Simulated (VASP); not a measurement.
All values below come from HSE06 screened hybrid, VASP's PBE PAW potentials (set 64) (plane waves; VASP).

Input for VASP

POSCAR:
```
OSi62
1
   10.9370747000     0.0000000000     0.0000000000
    0.0000000000    10.9370747000     0.0000000000
    0.0000000000     0.0000000000    10.9370747000
Si O
62 1
Direct
  0.4998316893   0.9983568682   0.0016878572
  0.6288984630   0.1232961832   0.1248594851
  0.7500613078   0.2501844962   0.9981830772
  0.8750315759   0.3730527408   0.1244986512
  0.7553036960   0.9965602131   0.2443798603
  0.8746608380   0.1236169411   0.3705614445
  0.0010009998   0.9997750015   0.9987814775
  0.1271392526   0.1248945481   0.1244873534
  0.2548260893   0.2519850642   0.0058717199
  0.3898023032   0.3718328830   0.1391726618
  0.5015758264   0.4970142484   0.0031619577
  0.6270917601   0.6253350218   0.1236583401
  0.7513089294   0.7478935471   0.9948430175
  0.8793748910   0.8695239132   0.1204562355
  0.2522018300   0.0006266299   0.2497346389
  0.3802952608   0.1227547260   0.3768837556
  0.5207141652   0.2453768020   0.2665921507
  0.7538666515   0.5029704458   0.2458271325
  0.8760179347   0.6251119420   0.3727302282
  0.4975921880   0.9933647180   0.5024935448
  0.6230995809   0.1234599116   0.6190125475
  0.7326943363   0.2462690093   0.4780230266
  0.8604498081   0.3719208475   0.6097308786
  0.7501564538   0.0009401438   0.7468820214
  0.8752816569   0.1248394631   0.8724468202
  0.9989866789   0.4998805315   0.0008629712
  0.1333946301   0.6184357494   0.1311449465
  0.2499611293   0.7470159804   0.0026135193
  0.3755725999   0.8723914596   0.1262187840
  0.0015152272   0.2504625978   0.2494777032
  0.1280602095   0.3740531632   0.3754865624
  0.2659589135   0.4996026122   0.2657813899
  0.3940923867   0.6315650676   0.3952295214
  0.5028351026   0.7503136376   0.2512378006
  0.6287705134   0.8770117348   0.3711833936
  0.9977858290   0.9989006040   0.4999681387
  0.1220040601   0.1236573626   0.6253860616
  0.2486503760   0.2454194599   0.4994463103
  0.3609313454   0.3591929536   0.6389345370
  0.6046448463   0.6314482193   0.6057345658
  0.7486113734   0.7501601730   0.4970913180
  0.8737852126   0.8723372205   0.6240632700
  0.2460700683   0.0009853302   0.7538345386
  0.3744684553   0.1236120041   0.8778616487
  0.5003841963   0.2455003102   0.7511176461
  0.6243894298   0.3740436803   0.8717480550
  0.7341667055   0.4996147366   0.7339256711
  0.8688959363   0.6183713693   0.8665168671
  0.0048036852   0.7478481243   0.2486939924
  0.1269511742   0.8754055820   0.3747792735
  0.9967615028   0.4971520932   0.4984374624
  0.1225089458   0.6219233048   0.6245275591
  0.2475536902   0.7501161861   0.5036446397
  0.3702464813   0.8742519590   0.6300469206
  0.9938095388   0.2520626409   0.7446883334
  0.1238165558   0.3740228727   0.8757816023
  0.2478005034   0.5002266766   0.7523688772
  0.3755984023   0.6219230084   0.8776743371
  0.4965786771   0.7498233400   0.7524725361
  0.6254939459   0.8754660325   0.8723726092
  0.9972996813   0.7469148149   0.7499087995
  0.1240584142   0.8708290591   0.8757852306
  0.4971330884   0.5842080389   0.5026337224
```

**INCAR**
```
SYSTEM=OSi62
PREC=Normal; ENCUT=400; LREAL=Auto
LASPH=.TRUE.; ISYM=0; NELECT=253.0
EDIFF=1E-5; NELM=50; NELMIN=4
ALGO=Normal
ISMEAR=0; SIGMA=0.05
GGA=PE; LHFCALC=.TRUE.; AEXX=0.25
HFSCREEN=0.2; PRECFOCK=Fast
ISPIN=2; MAGMOM=63*0.0476; NUPDOWN=3
ISIF=0
LWAVE=.FALSE.; LCHARG=.FALSE.; LORBIT=10
```

File KPOINTS:
```
Automatic
0
G
  1 1 1
```

POTCAR, in this order: Si O (PBE.64 set). Program: vasp_gam. Read from the step before: WAVECAR.

Output

**OSZICAR**
```
       N       E                     dE             d eps       ncg     rms          rms(c)
DAV:   1    -0.395600704461E+03   -0.39560E+03   -0.12125E+01   640   0.807E+00    0.187E+01
DAV:   2    -0.395741300593E+03   -0.14060E+00   -0.56644E-01   704   0.154E+00    0.123E+01
DAV:   3    -0.395726096554E+03    0.15204E-01   -0.29990E-02   856   0.473E-01    0.743E+00
DAV:   4    -0.395721406301E+03    0.46903E-02   -0.37655E-02   680   0.365E-01    0.428E+00
DAV:   5    -0.395719759073E+03    0.16472E-02   -0.33617E-03   704   0.112E-01    0.247E+00
DAV:   6    -0.395718656406E+03    0.11027E-02   -0.16524E-03   808   0.106E-01    0.139E+00
DAV:   7    -0.395718540095E+03    0.11631E-03   -0.12649E-03   696   0.619E-02    0.801E-01
DAV:   8    -0.395718427955E+03    0.11214E-03   -0.49126E-05   616   0.268E-02    0.465E-01
DAV:   9    -0.395718408217E+03    0.19738E-04   -0.17059E-04   704   0.255E-02    0.255E-01
DAV:  10    -0.395718408027E+03    0.18949E-06   -0.20488E-05   512   0.850E-03
   1 F= -.39571841E+03 E0= -.39571841E+03  d E =-.140804E-11  mag=     3.0000
```

**OUTCAR**
```
------------------------ aborting loop because EDIFF is reached ----------------------------------------
  volume of cell :     1308.29
      direct lattice vectors                 reciprocal lattice vectors
    10.937074700  0.000000000  0.000000000     0.091432127  0.000000000  0.000000000
     0.000000000 10.937074700  0.000000000     0.000000000  0.091432127  0.000000000
     0.000000000  0.000000000 10.937074700     0.000000000  0.000000000  0.091432127
 POSITION                                       TOTAL-FORCE (eV/Angst)
 -----------------------------------------------------------------------------------
      5.46670     10.91910      0.01846        -0.033527      0.000356      0.040096
      6.87831      1.34850      1.36560         0.048534     -0.024766     -0.028028
      8.20348      2.73629     10.91720         0.000581     -0.010821     -0.007011
      9.57029      4.08011      1.36165         0.054096      0.024727     -0.051138
      8.26081     10.89945      2.67280        -0.027755     -0.000349      0.035009
      9.56623      1.35201      4.05286         0.029630     -0.018469     -0.041949
      0.01095     10.93461     10.92375        -0.025143      0.015550      0.018563
      1.39053      1.36598      1.36153         0.024834     -0.015846     -0.011761
      2.78705      2.75598      0.06422        -0.035758     -0.055330      0.023375
      4.26330      4.06676      1.52214         0.000964      0.073934     -0.033526
      5.48577      5.43588      0.03458         0.007262      0.044834      0.012673
      6.85855      6.83934      1.35246         0.013649     -0.030675     -0.053524
      8.21712      8.17977     10.88067        -0.057720      0.027358      0.048327
      9.61779      9.51005      1.31744         0.032628      0.010502     -0.029736
      2.75835      0.00685      2.73137        -0.018339      0.010244      0.032580
      4.15932      1.34258      4.12201         0.024269     -0.014568     -0.004587
      5.69509      2.68370      2.91574        -0.044117     -0.112279      0.019619
      8.24510      5.50103      2.68863         0.041338      0.100462     -0.044342
      9.58107      6.83690      4.07658         0.060184     -0.023756     -0.014218
      5.44220     10.86450      5.49581        -0.006944      0.033760     -0.005163
      6.81489      1.35029      6.77019         0.002247     -0.022462     -0.016819
      8.01353      2.69346      5.22817        -0.009415     -0.128609      0.065036
      9.41080      4.06773      6.66867         0.038867      0.069898     -0.000363
      8.20452      0.01028      8.16870        -0.033774      0.007545      0.035936
      9.57302      1.36538      9.54202         0.017026     -0.014325     -0.021807
     10.92599      5.46723      0.00944        -0.026326     -0.083341      0.033080
      1.45895      6.76388      1.43434        -0.013452      0.092901     -0.050242
      2.73384      8.17017      0.02858        -0.012483     -0.008515      0.010268
      4.10767      9.54141      1.38046         0.011970      0.004865     -0.041003
      0.01657      2.73933      2.72856         0.004590     -0.013954      0.012013
      1.40060      4.09105      4.10672         0.007524     -0.010345      0.013528
      2.90881      5.46419      2.90687        -0.049294     -0.078040     -0.014406
      4.31022      6.90747      4.32265         0.305051     -0.016709      0.282196
      5.49955      8.20624      2.74781         0.016701     -0.005019      0.046192
      6.87691      9.59194      4.05966        -0.010020     -0.015972      0.009164
     10.91286     10.92505      5.46819        -0.032251     -0.016319      0.029350
      1.33437      1.35245      6.83989         0.007884     -0.024357     -0.076485
      2.71951      2.68417      5.46248        -0.058055     -0.029521      0.058631
      3.94753      3.92852      6.98807         0.006255     -0.006373     -0.012418
      6.61305      6.90620      6.62496        -0.293067     -0.025325     -0.308049
      8.18762      8.20456      5.43672        -0.043997     -0.000618     -0.028459
      9.55665      9.54082      6.82543         0.033606      0.012546     -0.005924
      2.69129      0.01078      8.24474        -0.022430     -0.005924      0.016922
      4.09559      1.35195      9.60124         0.076436     -0.019925     -0.015492
      5.47274      2.68506      8.21503        -0.056737     -0.034872      0.063271
      6.82899      4.09094      9.53437        -0.018960     -0.009845     -0.012541
      8.02964      5.46432      8.02700         0.013890     -0.081031      0.047151
      9.50318      6.76317      9.47716         0.039986      0.095300      0.004143
      0.05254      8.17927      2.71998        -0.045126      0.021983      0.055839
      1.38847      9.57438      4.09899        -0.002418      0.013728     -0.050871
     10.90166      5.43739      5.45145        -0.007018      0.041560     -0.014830
      1.33989      6.80202      6.83050         0.002091     -0.020745     -0.023432
      2.70751      8.20408      5.50840         0.005458      0.003919      0.025129
      4.04941      9.56176      6.89087         0.033509      0.008294     -0.045029
     10.86937      2.75683      8.14471        -0.027952     -0.055071      0.046246
      1.35419      4.09072      9.57849         0.030489      0.061589     -0.024121
      2.71021      5.47102      8.22871        -0.056409     -0.005491      0.044224
      4.10795      6.80202      9.59919         0.013103     -0.019725     -0.009069
      5.43112      8.20087      8.22985        -0.041090      0.013528     -0.011198
      6.84107      9.57504      9.54120         0.039441      0.014902      0.017836
     10.90754      8.16906      8.20181        -0.007905      0.004758      0.008831
      1.35684      9.52432      9.57853         0.016260      0.008178     -0.013858
      5.43718      6.38953      5.49734         0.057127      0.242066     -0.033832
 -----------------------------------------------------------------------------------
    total drift:                                0.035736      0.006508     -0.077155
  FREE ENERGIE OF THE ION-ELECTRON SYSTEM (eV)
  ---------------------------------------------------
  free  energy   TOTEN  =      -395.7184080271 eV

  energy  without entropy=     -395.7184080271  energy(sigma->0) =     -395.71840803

  exchange ACFDT corr.  =         0.00000000  see jH, gK, PRB 81, 115126

 total charge

# of ion       s       p       d       tot
------------------------------------------
    1        0.757   0.943   0.000   1.700
    2        0.751   0.955   0.000   1.706
    3        0.749   0.955   0.000   1.704
    4        0.750   0.957   0.000   1.708
    5        0.750   0.965   0.000   1.716
    6        0.751   0.955   0.000   1.705
    7        0.750   0.953   0.000   1.703
    8        0.749   0.956   0.000   1.705
    9        0.755   0.922   0.000   1.677
   10        0.755   0.912   0.000   1.666
   11        0.749   0.956   0.000   1.705
   12        0.751   0.950   0.000   1.702
   13        0.754   0.946   0.000   1.700
   14        0.748   0.959   0.000   1.707
   15        0.753   0.947   0.000   1.700
   16        0.752   0.949   0.000   1.701
   17        0.784   0.837   0.000   1.621
   18        0.788   0.889   0.000   1.677
   19        0.751   0.951   0.000   1.702
   20        0.750   0.961   0.000   1.711
   21        0.752   0.948   0.000   1.700
   22        0.784   0.836   0.000   1.620
   23        0.755   0.911   0.000   1.666
   24        0.753   0.947   0.000   1.699
   25        0.749   0.956   0.000   1.704
...
```
(Selected blocks of OUTCAR.)

This is a single-point run with the atoms held fixed, and forces of up to 0.43 eV/Å remain. The total moment is held at 3 μB (a quartet, set by NUPDOWN), which need not be the defect's ground state. The cell is charged, with a uniform compensating background. The supercell is sampled at Γ alone, which is coarse: total energies, pressure and levels can be off, energies of defects by several tenths of an eV.

The cell is a supercell with a defect, built from Si (diamond): O_Si-vac_Si, charge +1. The cell's shape comes from a PBE relaxation.
